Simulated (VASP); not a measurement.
VASP ran on this input.

### POSCAR
```
BaSe
1
    0.0000000000     3.2564784989     3.2564784989
    3.2564784989     0.0000000000     3.2564784989
    3.2564784989     3.2564784989     0.0000000000
Ba Se
1 1
Direct
  0.0000000000   0.0000000000   0.0000000000
  0.5000000000   0.5000000000   0.5000000000
```

**KPOINTS**
```
Automatic mesh
0
Gamma
7 7 7
0 0 0
```

### INCAR
```
! general
SYSTEM  = BaSe
PREC    = Accurate
ENCUT   = 520
LREAL   = .False.
LASPH   = .True.

! electronic loop
EDIFF   = 1E-7
NELM    = 100
ALGO    = Normal
LMAXMIX = 4

! smearing
ISMEAR  = 0
SIGMA   = 0.05

! functional
GGA     = PS

! ions
ISIF    = 2

! output
LWAVE   = .False.
LCHARG  = .False.
```

POTCAR, in this order: Ba_sv Se (PBE.64 set). Program: vasp_std.

Problem. Translate this PBEsol calculation to Quantum ESPRESSO's pw.x.

Solution. One equivalent input (not run):
```
&CONTROL
  calculation = 'scf'
  pseudo_dir = './pseudo'
  outdir = './out'
  tprnfor = .true.
  tstress = .true.
/
&SYSTEM
  ibrav = 0
  nat = 2
  ntyp = 2
  ecutwfc = 86
  occupations = 'smearing'
  smearing = 'gaussian'
  degauss = 0.003675
  input_dft = 'pbesol'
/
&ELECTRONS
  conv_thr = 7.3e-09
  electron_maxstep = 100
/
ATOMIC_SPECIES
  Ba 137.327 Ba.upf
  Se 78.971 Se.upf
CELL_PARAMETERS angstrom
     0.0000000    3.2564785    3.2564785
     3.2564785    0.0000000    3.2564785
     3.2564785    3.2564785    0.0000000
ATOMIC_POSITIONS crystal
  Ba   0.0000000  0.0000000  0.0000000
  Se   0.5000000  0.5000000  0.5000000
K_POINTS automatic
  7 7 7 0 0 0
```
The two are equivalent in intent, not identical: the potentials are each code's own (VASP's PAW set, PseudoDojo norm-conserving files in pw.x), so ENCUT and ecutwfc are chosen apart and not converted; conv_thr bounds pw.x's estimated SCF error, while EDIFF bounds the energy change between steps.

The compound is BaSe in the rock salt structure. This cell is one point of a volume scan, at 0.97 of the reference volume.
